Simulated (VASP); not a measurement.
Calculation: PBE GGA with D3 dispersion (Becke-Johnson damping), VASP's PBE PAW potentials (set 64) (plane waves; VASP).

A VASP calculation is set up with these files.

### INCAR
```
SYSTEM = ZrC
PREC = Accurate
ENCUT = 520
EDIFF = 1E-7
NELM = 100
ALGO = Normal
LREAL = .FALSE.
LASPH = .TRUE.
ISMEAR = 0
SIGMA = 0.05
GGA = PE
IVDW = 12
LMAXMIX = 4
LWAVE = .FALSE.
LCHARG = .FALSE.
LORBIT = 11
ICHARG = 11
```

File KPOINTS:
```
k-points along high-symmetry lines
15
Line-mode
Reciprocal
  0.000000   0.000000   0.000000 ! GAMMA
  0.500000   0.000000   0.500000 ! X

  0.500000   0.000000   0.500000 ! X
  0.625000   0.250000   0.625000 ! U

  0.375000   0.375000   0.750000 ! K
  0.000000   0.000000   0.000000 ! GAMMA

  0.000000   0.000000   0.000000 ! GAMMA
  0.500000   0.500000   0.500000 ! L

  0.500000   0.500000   0.500000 ! L
  0.500000   0.250000   0.750000 ! W

  0.500000   0.250000   0.750000 ! W
  0.500000   0.000000   0.500000 ! X
```

**POSCAR**
```
ZrC
1.0
  0.0000000000   2.3375805463   2.3375805463
  2.3375805463   0.0000000000   2.3375805463
  2.3375805463   2.3375805463   0.0000000000
Zr C
1 1
direct
  0.0000000000   0.0000000000   0.0000000000
  0.5000000000   0.5000000000   0.5000000000
```

POTCAR, in this order: Zr_sv C (PBE.64 set). Program: vasp_std. Read from the step before: CHGCAR.

What VASP printed:

### OSZICAR
```
       N       E                     dE             d eps       ncg     rms          rms(c)
DAV:   1     0.111881335099E+03    0.11188E+03   -0.92006E+03  2160   0.135E+03
DAV:   2    -0.111340865504E+02   -0.12302E+03   -0.11687E+03  2532   0.338E+02
DAV:   3    -0.164182234029E+02   -0.52841E+01   -0.51110E+01  3400   0.599E+01
DAV:   4    -0.165655068828E+02   -0.14728E+00   -0.14693E+00  2664   0.892E+00
DAV:   5    -0.165689686282E+02   -0.34617E-02   -0.34605E-02  3192   0.116E+00
DAV:   6    -0.165690194315E+02   -0.50803E-04   -0.50803E-04  2676   0.124E-01
DAV:   7    -0.165690200085E+02   -0.57697E-06   -0.57661E-06  3104   0.124E-02
DAV:   8    -0.165690200174E+02   -0.89540E-08   -0.95532E-08  1868   0.138E-03
   1 F= -.17382011E+02 E0= -.17381036E+02  d E =-.194908E-02
```

### OUTCAR
```
 val. band max:       10.0800893092   @ k =   0.0714   0.0714   0.0714

 cond. band min:      10.1031265095   @ k =   0.0714   0.0000   0.0714



 k-point     1 :       0.0000    0.0000    0.0000
  band No.  band energies     occupation
      1     -38.2435      2.00000
      2     -15.9429      2.00000
      3     -15.9429      2.00000
      4     -15.9429      2.00000
      5      -1.5619      2.00000
      6      10.7408      0.00000
      7      10.7408      0.00000
      8      10.7408      0.00000
      9      10.8995      0.00000
     10      10.8995      0.00000
     11      10.8995      0.00000
     12      12.6592      0.00000

 k-point     2 :       0.0357    0.0000    0.0357
  band No.  band energies     occupation
      1     -38.2417      2.00000
      2     -15.9545      2.00000
      3     -15.9467      2.00000
      4     -15.9467      2.00000
      5      -1.5218      2.00000
      6      10.3108      0.00000
      7      10.4247      0.00000
      8      10.4247      0.00000
      9      10.8421      0.00000
     10      11.2740      0.00000
     11      11.2740      0.00000
     12      12.6766      0.00000

 k-point     3 :       0.0714    0.0000    0.0714
  band No.  band energies     occupation
      1     -38.2364      2.00000
      2     -15.9884      2.00000
      3     -15.9580      2.00000
      4     -15.9580      2.00000
      5      -1.4054      2.00000
      6       9.5073      2.00000
      7      10.1031      0.88785
      8      10.1031      0.88784
      9      10.6791      0.00000
     10      11.7683      0.00000
     11      11.7683      0.00000
     12      12.7285      0.00000

 k-point     4 :       0.1071    0.0000    0.1071
  band No.  band energies     occupation
      1     -38.2278      2.00000
      2     -16.0421      2.00000
      3     -15.9760      2.00000
      4     -15.9760      2.00000
      5      -1.2231      2.00000
      6       8.6767      2.00000
      7       9.8438      2.00000
...
```

The density is held fixed in this step, so its total energy and stress have no physical meaning. ZrC is a metal: the band edges printed above don't bound a gap, and the occupations are filled over the k-points of the path alone, not over a full mesh.

The compound is ZrC in the rock salt structure. It was relaxed first.
